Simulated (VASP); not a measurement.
# A VASP 6.6.1 single-point calculation on YSb

INCAR

```
ENCUT = 520
ISIF = 2
PREC = Accurate
NBANDS = 15
LASPH = .TRUE.
LCHARG = .FALSE.
EDIFF = 1E-7
SIGMA = 0.02
GGA = PE
NSW = 0
IBRION = -1
LREAL = .FALSE.
ISMEAR = -1
NELM = 92
LWAVE = .FALSE.
```

KPOINTS

```
KPOINTS created by Atomic Simulation Environment
0
Gamma
3 3 3
0 0 0
```

POSCAR

```
Y  Sb
 1.0000000000000000
     0.0790763205000000    3.4682596704000002    3.4682596704000002
     3.4682596704000002    0.0790763205000000    3.4682596704000002
     3.5473359909000002    3.5473359909000002    0.0000000000000000
 Y   Sb
   1   1
Cartesian
 -0.0000000000000000 -0.0000000000000000  0.0349567355184107
  1.7736679954500001  1.7736679954500001  1.6991730996815892
```

The recommended PBE PAW datasets give the neutral cell 16 valence electrons.

Command

```
mpirun -np 1 vasp_std
```

OSZICAR

```
N       E                     dE             d eps       ncg     rms          rms(c)
DAV:   1     0.572282366896E+02    0.57228E+02   -0.68464E+03   240   0.915E+02
DAV:   2    -0.881012284427E+01   -0.66038E+02   -0.61788E+02   303   0.188E+02
DAV:   3    -0.127828322109E+02   -0.39727E+01   -0.39146E+01   385   0.347E+01
DAV:   4    -0.129435527457E+02   -0.16072E+00   -0.16069E+00   278   0.696E+00
DAV:   5    -0.129474231092E+02   -0.38704E-02   -0.38701E-02   363   0.102E+00    0.216E+01
DAV:   6    -0.118692844144E+02    0.10781E+01   -0.15343E+00   275   0.606E+00    0.163E+01
DAV:   7    -0.118353706873E+02    0.33914E-01   -0.87133E-01   303   0.462E+00    0.466E+00
DAV:   8    -0.118172599994E+02    0.18111E-01   -0.26344E-01   282   0.287E+00    0.782E-01
DAV:   9    -0.118112657491E+02    0.59943E-02   -0.16515E-02   268   0.838E-01    0.241E-01
DAV:  10    -0.118112320811E+02    0.33668E-04   -0.44322E-03   289   0.353E-01    0.222E-01
DAV:  11    -0.118113567573E+02   -0.12468E-03   -0.45690E-04   290   0.157E-01    0.116E-01
DAV:  12    -0.118113416573E+02    0.15100E-04   -0.38823E-05   310   0.364E-02    0.266E-02
DAV:  13    -0.118113504760E+02   -0.88187E-05   -0.55472E-05   313   0.418E-02    0.146E-02
DAV:  14    -0.118113497095E+02    0.76651E-06   -0.70395E-06   296   0.148E-02    0.122E-02
DAV:  15    -0.118113487045E+02    0.10050E-05   -0.19123E-06   333   0.832E-03    0.580E-03
DAV:  16    -0.118113486181E+02    0.86408E-07   -0.48320E-07   394   0.379E-03
   1 F= -.11811349E+02 E0= -.11811349E+02  d E =-.233926E-12
```

From OUTCAR

```
k-points           NKPTS =      8   k-points in BZ     NKDIM =      8   number of bands    NBANDS=     15

   NELECT =      16.0000    total number of electrons

   dimension x,y,z NGX =    36 NGY =   36 NGZ =   40
   dimension x,y,z NGXF=    72 NGYF=   72 NGZF=   80

  energy-cutoff  :      520.00
  volume of cell :       83.39
      direct lattice vectors                 reciprocal lattice vectors
     0.079076321  3.468259670  3.468259670    -0.147528165  0.147528165  0.144164523
     3.468259670  0.079076321  3.468259670     0.147528165 -0.147528165  0.144164523
     3.547335991  3.547335991  0.000000000     0.140950843  0.140950843 -0.144164523

 k-points in reciprocal lattice and weights: KPOINTS created by Atomic Simulation Env
   0.00000000  0.00000000  0.00000000       0.037
   0.33333333  0.00000000  0.00000000       0.148
   0.33333333  0.33333333  0.00000000       0.074
  -0.33333333  0.33333333  0.00000000       0.074
  -0.00000000 -0.00000000  0.33333333       0.148
   0.33333333 -0.00000000  0.33333333       0.148
  -0.33333333  0.00000000  0.33333333       0.296
  -0.33333333 -0.33333333  0.33333333       0.074

 E-fermi :   2.2230

 k-point     1 :       0.0000    0.0000    0.0000
  band No.  band energies     occupation
      1     -40.6722      2.00000
      2     -20.6360      2.00000
      3     -20.6340      2.00000
      4     -20.6318      2.00000
      5      -6.2011      2.00000
      6       1.0817      2.00000
      7       1.1814      2.00000
      8       1.2995      2.00000
      9       4.4473      0.00000
     10       4.4650      0.00000
     11       4.5120      0.00000
     12       7.7290      0.00000
     13       7.8439      0.00000
     14       7.9894      0.00000
     15       8.4713      0.00000

 k-point     2 :       0.3333    0.0000    0.0000
  band No.  band energies     occupation
      1     -40.6712      2.00000
      2     -20.6610      2.00000
      3     -20.6386      2.00000
      4     -20.6354      2.00000
      5      -5.7892      2.00000
      6       0.2580      2.00000
      7       1.2893      2.00000
      8       1.3530      2.00000
      9       4.3748      0.00000
     10       4.4908      0.00000
     11       5.1646      0.00000
     12       6.2643      0.00000
     13       6.6059      0.00000
     14       6.8783      0.00000
     15       8.8203      0.00000

 k-point     3 :       0.3333    0.3333    0.0000
  band No.  band energies     occupation
      1     -40.6710      2.00000
      2     -20.6590      2.00000
      3     -20.6439      2.00000
      4     -20.6407      2.00000
      5      -5.6658      2.00000
      6       0.0514      2.00000
      7       1.4173      2.00000
      8       1.6537      2.00000
      9       3.3593      0.00000
     10       4.8906      0.00000
     11       5.2708      0.00000
     12       5.7360      0.00000
     13       5.8481      0.00000
     14       7.4892      0.00000
     15       8.8821      0.00000

 ...

  Total        0.1548109      0.1548109      0.1190209     -0.1696335      0.0000000      0.0000000
  in kB        2.9742194      2.9742194      2.2866251     -3.2589910      0.0000000      0.0000000
  external PRESSURE =       2.7450213 kB  Pullay stress =       0.0000000 kB

 POSITION                                       TOTAL-FORCE (eV/Angst)
 -----------------------------------------------------------------------------------
      3.54734      3.54734      0.03496        -0.000000     -0.000000      0.003393
      1.77367      1.77367      1.69917         0.000000      0.000000     -0.003393
 -----------------------------------------------------------------------------------
    total drift:                               -0.000002     -0.000002     -0.000600

  FREE ENERGIE OF THE ION-ELECTRON SYSTEM (eV)
  ---------------------------------------------------
  free  energy   TOTEN  =       -11.8113486181 eV

  energy  without entropy=      -11.8113486181  energy(sigma->0) =      -11.81134862
```

It converged. Results: gap between bands v and c on the k mesh 1.67 eV; least direct gap on the k mesh 1.71 eV; pressure 0.3 GPa. Band v is the last that the valence electrons fill when counted band by band, and c is the next.

These settings aren't sound, so the numbers aren't properties of the crystal.

On sound settings PBE gives a gap of 1.30 eV on its mesh and a pressure of 0.2 GPa for the intended cell.

The run took about 20 s on one core of a shared host (Intel Xeon Platinum 8488C) and held 0.23 GiB at most.
